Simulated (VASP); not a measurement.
A convergence study with VASP on CoSi$_{2}$ (fluorite): a few settings are varied, all else stays as given below, so the limit is that of these other settings. The cell's lengths are 1 % over those of the tabulated start and one atom is moved, so it is off equilibrium.

```
CELL_PARAMETERS angstrom
      0.00000     2.70680     2.70680
      2.70680     0.00000     2.70680
      2.70680     2.70680     0.00000
ATOMIC_POSITIONS crystal
  Co 0.00000 0.00000 0.00000
  Si 0.25000 0.25000 0.25000
  Si 0.73881 0.76119 0.76119
```

Method: PBEsol GGA, VASP's PBE PAW potentials (set 64) (plane waves; VASP 6.6.1). The last row used: LREAL = Auto, 600 eV cut-off, 8×8×8 Γ-centred mesh, first-order Methfessel-Paxton smearing of 0.10 eV, potentials Co Si.

| setting | E (eV/atom) | pressure (GPa) | largest force (eV/Å) | plane waves |
|---|---|---|---|---|
| ENCUT = 300, LREAL = .FALSE., PREC = Normal | -6.9651 | -9.68 | 0.416 | 489 |
| ENCUT = 400, LREAL = .FALSE., PREC = Normal | -6.9673 | -9.60 | 0.419 | 736 |
| ENCUT = 500, LREAL = .FALSE., PREC = Normal | -6.9667 | -9.46 | 0.419 | 1036 |
| ENCUT = 600, LREAL = .FALSE., PREC = Normal | -6.9667 | -9.49 | 0.418 | 1363 |
| ENCUT = 300, LREAL = .FALSE., PREC = Accurate | ___ | -9.68 | 0.416 | 489 |
| ENCUT = 400, LREAL = .FALSE., PREC = Accurate | -6.9673 | -9.60 | 0.419 | 736 |
| ENCUT = 500, LREAL = .FALSE., PREC = Accurate | -6.9667 | -9.46 | 0.418 | 1036 |
| ENCUT = 600, LREAL = .FALSE., PREC = Accurate | -6.9667 | -9.48 | 0.418 | 1363 |
| ENCUT = 300, LREAL = Auto, PREC = Normal | -6.9662 | -9.71 | 0.414 | 489 |
| ENCUT = 400, LREAL = Auto, PREC = Normal | -6.9677 | -9.51 | 0.427 | 736 |
| ENCUT = 500, LREAL = Auto, PREC = Normal | -6.9669 | -9.47 | 0.427 | 1036 |
| ENCUT = 600, LREAL = Auto, PREC = Normal | -6.9672 | -9.50 | 0.416 | 1363 |
| ENCUT = 300, LREAL = Auto, PREC = Accurate | -6.9656 | -9.72 | 0.417 | 489 |
| ENCUT = 400, LREAL = Auto, PREC = Accurate | -6.9676 | -9.64 | 0.419 | 736 |
| ENCUT = 500, LREAL = Auto, PREC = Accurate | -6.9669 | -9.49 | 0.421 | 1036 |
| ENCUT = 600, LREAL = Auto, PREC = Accurate | -6.9671 | -9.47 | 0.423 | 1363 |

Question: Complete the blanks.

Answer: 
- ENCUT = 300, LREAL = .FALSE., PREC = Accurate, E (eV/atom): -6.9653

Left out are rungs that failed or repeat a setting and relaxations that didn't move; long series are thinned to 24 rows.

The compound is CoSi2 in the fluorite structure. The cell was not relaxed at this level, it is distorted from the ideal structure. The run is not spin-polarised, so no magnetic state was tried. The electron count is odd and the run is not spin-polarised, which forces a metal.
